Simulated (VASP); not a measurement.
Method: PBE GGA + U (Dudarev), VASP's PBE PAW potentials (set 64) (plane waves; VASP).

Input for VASP

**KPOINTS**
```
K-points
0
Gamma
 8 8 8
```

POSCAR:
```
Ni3Fe
7.2303440
  0.4911923969   0.0000000000   0.0000000000
  0.0000000000   0.4857609818   0.0000000000
  0.0000000000   0.0000000000   0.5000000000
Fe Ni
1 3
Cartesian
  0.0000000000   0.0000000000   0.0000000000
  0.0000000000   0.2428804909   0.2500000000
  0.2455961985   0.0000000000   0.2500000000
  0.2536581393   0.2428804909   0.0000000000
```

### INCAR
```
! general
SYSTEM   =Ni3Fe
PREC     =Accurate
ENCUT    =400
LREAL    =F   ! projection in real space or not
LASPH    =T   ! aspherical one-centre terms

! electronic loop
EDIFF    =1E-6   ! SCF stop (eV)
NELM     =100   ! most electronic steps
ALGO     =Normal
LMAXMIX  =2   ! l cut-off of mixed one-centre charges

! smearing
ISMEAR   =1
SIGMA    =0.1   ! width (eV)

! functional
GGA      =PE   ! PBE

! spin
ISPIN    =2
MAGMOM   =3.0 0.7 0.7 0.7

! DFT+U
LDAU     =T
LDAUTYPE =2   ! Dudarev
LDAUL    =2 2
LDAUU    =5.0 5.0
LDAUJ    =0 0
LDAUPRINT=1

! ions
ISIF     =2

! output
LWAVE    =F
LCHARG   =F
LORBIT   =10
```

POTCAR, in this order: Fe Ni (PBE.64 set). Program: vasp_std.

The resulting files:

### OSZICAR
```
       N       E                     dE             d eps       ncg     rms          rms(c)
DAV:   1     0.228851142690E+03    0.22885E+03   -0.14863E+04 13464   0.171E+03
DAV:   2    -0.132813110589E+01   -0.23018E+03   -0.22103E+03 13048   0.324E+02
DAV:   3    -0.151754843262E+02   -0.13847E+02   -0.13353E+02 13516   0.114E+02
DAV:   4    -0.153379842927E+02   -0.16250E+00   -0.16235E+00 13834   0.128E+01
DAV:   5    -0.153424629856E+02   -0.44787E-02   -0.44785E-02 17558   0.173E+00    0.207E+01
DAV:   6    -0.155310979355E+02   -0.18863E+00   -0.41700E+01 14532   0.149E+02    0.418E+01
DAV:   7    -0.134309319399E+02    0.21002E+01   -0.22320E+01 14726   0.105E+02    0.150E+01
DAV:   8    -0.125808768045E+02    0.85006E+00   -0.37504E+00 15214   0.495E+01    0.525E+00
DAV:   9    -0.126525968854E+02   -0.71720E-01   -0.96584E-01 18268   0.216E+01    0.334E+00
DAV:  10    -0.126731856511E+02   -0.20589E-01   -0.33728E-01 16248   0.148E+01    0.265E+00
DAV:  11    -0.127009025564E+02   -0.27717E-01   -0.74455E-02 17176   0.532E+00    0.237E+00
DAV:  12    -0.127117412597E+02   -0.10839E-01   -0.34425E-02 18452   0.382E+00    0.186E+00
DAV:  13    -0.127228866285E+02   -0.11145E-01   -0.23493E-02 20166   0.358E+00    0.172E+00
DAV:  14    -0.127369570704E+02   -0.14070E-01   -0.19978E-02 21110   0.341E+00    0.147E+00
DAV:  15    -0.127527552721E+02   -0.15798E-01   -0.14757E-02 21882   0.219E+00    0.145E+00
DAV:  16    -0.127477458321E+02    0.50094E-02   -0.57418E-03 19160   0.186E+00    0.178E+00
DAV:  17    -0.127807934551E+02   -0.33048E-01   -0.61438E-02 18666   0.759E+00    0.610E-01
DAV:  18    -0.128071659781E+02   -0.26373E-01   -0.28204E-02 18228   0.234E+00    0.698E-01
DAV:  19    -0.128312426986E+02   -0.24077E-01   -0.10746E-02 19214   0.188E+00    0.944E-01
DAV:  20    -0.128349875335E+02   -0.37448E-02   -0.58154E-03 18612   0.163E+00    0.141E+00
DAV:  21    -0.128579020827E+02   -0.22915E-01   -0.85151E-03 19436   0.204E+00    0.132E+00
DAV:  22    -0.128717950399E+02   -0.13893E-01   -0.60693E-03 20170   0.152E+00    0.144E+00
DAV:  23    -0.128743103000E+02   -0.25153E-02   -0.30740E-03 18580   0.108E+00    0.168E+00
DAV:  24    -0.128832386089E+02   -0.89283E-02   -0.34216E-03 19758   0.118E+00    0.170E+00
DAV:  25    -0.128913299254E+02   -0.80913E-02   -0.30340E-03 20152   0.104E+00    0.171E+00
DAV:  26    -0.128941692950E+02   -0.28394E-02   -0.14882E-03 19826   0.644E-01    0.178E+00
DAV:  27    -0.128909579939E+02    0.32113E-02   -0.60539E-04 18664   0.495E-01    0.190E+00
DAV:  28    -0.129070720114E+02   -0.16114E-01   -0.30668E-03 19544   0.137E+00    0.173E+00
DAV:  29    -0.129162839540E+02   -0.92119E-02   -0.28092E-03 21198   0.116E+00    0.165E+00
DAV:  30    -0.129165509034E+02   -0.26695E-03   -0.91212E-04 18698   0.439E-01    0.170E+00
DAV:  31    -0.129160588476E+02    0.49206E-03   -0.21407E-04 17822   0.246E-01    0.175E+00
DAV:  32    -0.129155037300E+02    0.55512E-03   -0.55293E-05 19820   0.116E-01    0.178E+00
DAV:  33    -0.129178511925E+02   -0.23475E-02   -0.97637E-05 19428   0.265E-01    0.175E+00
DAV:  34    -0.129190602933E+02   -0.12091E-02   -0.80060E-05 21924   0.210E-01    0.173E+00
DAV:  35    -0.129308207268E+02   -0.11760E-01   -0.21314E-03 19626   0.134E+00    0.152E+00
DAV:  36    -0.129376310646E+02   -0.68103E-02   -0.23945E-03 21418   0.101E+00    0.138E+00
DAV:  37    -0.129427877084E+02   -0.51566E-02   -0.14202E-03 22740   0.706E-01    0.128E+00
DAV:  38    -0.129425095409E+02    0.27817E-03   -0.29891E-04 15520   0.235E-01    0.130E+00
DAV:  39    -0.129441891399E+02   -0.16796E-02   -0.13363E-04 19688   0.316E-01    0.127E+00
DAV:  40    -0.129480854251E+02   -0.38963E-02   -0.69238E-04 20014   0.743E-01    0.116E+00
DAV:  41    -0.129565288528E+02   -0.84434E-02   -0.51472E-03 19666   0.205E+00    0.820E-01
DAV:  42    -0.129586581918E+02   -0.21293E-02   -0.30947E-03 19216   0.752E-01    0.725E-01
DAV:  43    -0.129610277018E+02   -0.23695E-02   -0.11897E-03 20346   0.853E-01    0.590E-01
DAV:  44    -0.129613630582E+02   -0.33536E-03   -0.66933E-04 17814   0.331E-01    0.569E-01
DAV:  45    -0.129623433572E+02   -0.98030E-03   -0.37615E-04 19428   0.518E-01    0.484E-01
DAV:  46    -0.129632746311E+02   -0.93127E-03   -0.77534E-04 20004   0.663E-01    0.376E-01
DAV:  47    -0.129635871642E+02   -0.31253E-03   -0.42084E-04 19362   0.302E-01    0.334E-01
DAV:  48    -0.129635896693E+02   -0.25051E-05   -0.67472E-05 15130   0.982E-02    0.336E-01
DAV:  49    -0.129633543631E+02    0.23531E-03   -0.34403E-05 17760   0.162E-01    0.361E-01
DAV:  50    -0.129633487197E+02    0.56434E-05   -0.93956E-06 12726   0.317E-02    0.360E-01
DAV:  51    -0.129633797963E+02   -0.31077E-04   -0.83281E-07  6738   0.273E-02    0.356E-01
DAV:  52    -0.129633433964E+02    0.36400E-04   -0.61146E-07  6688   0.259E-02    0.360E-01
DAV:  53    -0.129633576099E+02   -0.14213E-04   -0.17667E-07  6650   0.124E-02    0.358E-01
DAV:  54    -0.129633719910E+02   -0.14381E-04   -0.83962E-07  7394   0.384E-02    0.357E-01
DAV:  55    -0.129632634998E+02    0.10849E-03   -0.43816E-06 13006   0.624E-02    0.361E-01
DAV:  56    -0.129632388273E+02    0.24672E-04   -0.33799E-06 10540   0.309E-02    0.362E-01
DAV:  57    -0.129632329604E+02    0.58669E-05   -0.68846E-07  6760   0.121E-02    0.361E-01
DAV:  58    -0.129632465451E+02   -0.13585E-04   -0.67442E-07  6594   0.266E-02    0.356E-01
DAV:  59    -0.129634217970E+02   -0.17525E-03   -0.24699E-05 18910   0.148E-01    0.331E-01
DAV:  60    -0.129634567888E+02   -0.34992E-04   -0.11376E-05 16082   0.555E-02    0.323E-01
DAV:  61    -0.129635915374E+02   -0.13475E-03   -0.13064E-05 17126   0.105E-01    0.306E-01
DAV:  62    -0.129637485161E+02   -0.15698E-03   -0.42404E-05 21030   0.163E-01    0.281E-01
DAV:  63    -0.129638607704E+02   -0.11225E-03   -0.46984E-05 21936   0.156E-01    0.257E-01
DAV:  64    -0.129640247772E+02   -0.16401E-03   -0.65635E-05 20342   0.231E-01    0.220E-01
DAV:  65    -0.129641599561E+02   -0.13518E-03   -0.96933E-05 21548   0.230E-01    0.181E-01
DAV:  66    -0.129642368594E+02   -0.76903E-04   -0.59062E-05 21888   0.140E-01    0.158E-01
DAV:  67    -0.129643367407E+02   -0.99881E-04   -0.64366E-05 19330   0.223E-01    0.120E-01
DAV:  68    -0.129644122319E+02   -0.75491E-04   -0.97477E-05 20458   0.222E-01    0.813E-02
DAV:  69    -0.129644595706E+02   -0.47339E-04   -0.10583E-04 21572   0.235E-01    0.403E-02
DAV:  70    -0.129644740634E+02   -0.14493E-04   -0.53672E-05 20204   0.119E-01    0.217E-02
DAV:  71    -0.129644789266E+02   -0.48632E-05   -0.14476E-05 19208   0.780E-02    0.965E-03
DAV:  72    -0.129644803503E+02   -0.14237E-05   -0.75607E-06 14816   0.416E-02    0.413E-03
DAV:  73    -0.129644806549E+02   -0.30457E-06   -0.17310E-06  8478   0.222E-02
   1 F= -.12964481E+02 E0= -.12964278E+02  d E =-.608934E-03  mag=     5.2826
```

File OUTCAR:
```
------------------------ aborting loop because EDIFF is reached ----------------------------------------
  FORCE on cell =-STRESS in cart. coord.  units (eV):
  Direction    XX          YY          ZZ          XY          YZ          ZX
  --------------------------------------------------------------------------------------
  Total       -0.7928919     -0.5704157      2.2367634      0.0000000      0.0000000      0.0000000
  in kB      -28.1710750    -20.2666012     79.4711454      0.0000000      0.0000000      0.0000000
  external PRESSURE =      10.3444897 kB  Pullay stress =       0.0000000 kB
  volume of cell :       45.09
      direct lattice vectors                 reciprocal lattice vectors
     3.551490000  0.000000000  0.000000000     0.281571960  0.000000000  0.000000000
     0.000000000  3.512219000  0.000000000     0.000000000  0.284720287  0.000000000
     0.000000000  0.000000000  3.615172000     0.000000000  0.000000000  0.276612012
 POSITION                                       TOTAL-FORCE (eV/Angst)
 -----------------------------------------------------------------------------------
      0.00000      0.00000      0.00000         0.225675      0.000000      0.000000
      0.00000      1.75611      1.80759         0.190862      0.000000      0.000000
      1.77574      0.00000      1.80759         0.021556      0.000000      0.000000
      1.83404      1.75611      0.00000        -0.438092      0.000000      0.000000
 -----------------------------------------------------------------------------------
    total drift:                                0.000335     -0.000000     -0.000016
  FREE ENERGIE OF THE ION-ELECTRON SYSTEM (eV)
  ---------------------------------------------------
  free  energy   TOTEN  =       -12.9644806549 eV

  energy  without entropy=      -12.9638717205  energy(sigma->0) =      -12.96427768

 total charge

# of ion       s       p       d       tot
------------------------------------------
    1        0.478   0.475   6.050   7.004
    2        0.491   0.453   8.492   9.437
    3        0.491   0.452   8.489   9.432
    4        0.477   0.443   8.646   9.566
--------------------------------------------------
tot          1.938   1.824  31.677  35.438

 magnetization (x)

# of ion       s       p       d       tot
------------------------------------------
    1        0.020  -0.004   3.457   3.474
    2       -0.021  -0.047   0.860   0.792
    3       -0.020  -0.047   0.862   0.795
    4       -0.037  -0.065   0.449   0.347
--------------------------------------------------
tot         -0.057  -0.163   5.628   5.408
```
(Selected blocks of OUTCAR.)

The compound is ferromagnetic Ni3Fe in a distorted L1_2 structure: the cubic cell is strained to an orthorhombic one, and one Ni atom is displaced along x from its ideal site. Neither was relaxed. A U of 5 eV on both metals is a test setting, not a sound choice for a metallic alloy. The run converged on an unusual state, in which one Ni moment is less than half the other two and the cell pushes outward along its longest axis. No other starting moments were tried here, so this may not be the lowest state, and the forces and stress belong to this state only. The run is one of a series of settings (LDAU = .TRUE., LDAUJ = 0 0, LDAUL = 2 2, LDAUTYPE = 2, LDAUU = 5.0 5.0, LMAXMIX = 2 against the base run), some of them coarse on purpose.
